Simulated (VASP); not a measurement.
**AcAgGe: relaxation of shape and atoms at fixed volume with PBEsol**

AcAgGe:

```
Ac Ag Ge
1.0
     4.63425    0.00000    0.00000
    -2.31713    4.01338    0.00000
     0.00000    0.00000    4.99089
Ac Ag Ge
1 1 1
Direct
  0.00000 0.00000 0.00000
  0.66667 0.33333 0.50000
  0.33333 0.66667 0.50000
```

```json
{
 "Program": "VASP 6.6.1",
 "Task": "relaxation of shape and atoms at fixed volume",
 "Functional": "PBEsol",
 "Potentials or basis": "VASP PAW PBE potentials, release 64 (Ac, Ag, Ge_d)",
 "Cutoff": "500 eV",
 "k mesh": "6 × 6 × 4",
 "Occupations": "gaussian, width 0.05 eV",
 "Spin": "no spin polarisation",
 "Dipole correction": "no",
 "Further INCAR settings": "ALGO = Normal; EDIFF = 1e-07; IBRION = 2; EDIFFG = -0.04; NSW = 60; ISIF = 4"
}
```

- Energy gained by relaxing: 11.4 meV/atom
- Ionic steps: 4
- Pressure after relaxing: -9.1 GPa
- Band gap on the k mesh: zero (bands 18 and 19 overlap by 0.99 eV)

Step by step:
```
step  energy change (eV)  largest force (eV/Å)  pressure (GPa)  volume (Å³)
   1              0.0000                0.0000           -8.63        92.83
   2             -0.0186                0.0000           -8.79        92.83
   3             -0.0307                0.0000           -9.25        92.83
   4             -0.0343                0.0000           -9.12        92.83
```

Final structure:
```
CELL_PARAMETERS angstrom
4.73950 0.00000 0.00000
-2.36975 4.10453 0.00000
0.00000 0.00000 4.77169
ATOMIC_POSITIONS crystal
Ac 0.00000 0.00000 0.00000
Ag 0.66667 0.33333 0.50000
Ge 0.33333 0.66667 0.50000
```

Levels at points of the mesh, in eV from the Fermi level:
```csv
k point,band 16,band 17,band 18,band 19,band 20,band 21
"(0.00, 0.00, 0.00)",-0.07,-0.07,-0.05,-0.01,0.27,3.20
"(0.50, 0.00, 0.00)",-3.63,-0.43,-0.41,0.10,2.55,2.70
"(0.00, 0.00, 0.50)",-3.35,0.94,0.94,1.80,1.80,1.80
"(0.50, 0.00, 0.50)",-2.99,-1.32,-1.24,0.02,2.35,3.80
```

Run time: 4 min on 1 thread of Intel Xeon 8259CL, on a shared host, peak memory 0.25 GiB.

Caveat: the PAW data sets were made with another functional, which shifts forces and pressure a little; spin-orbit coupling is left out, which moves the levels of the heavy elements.
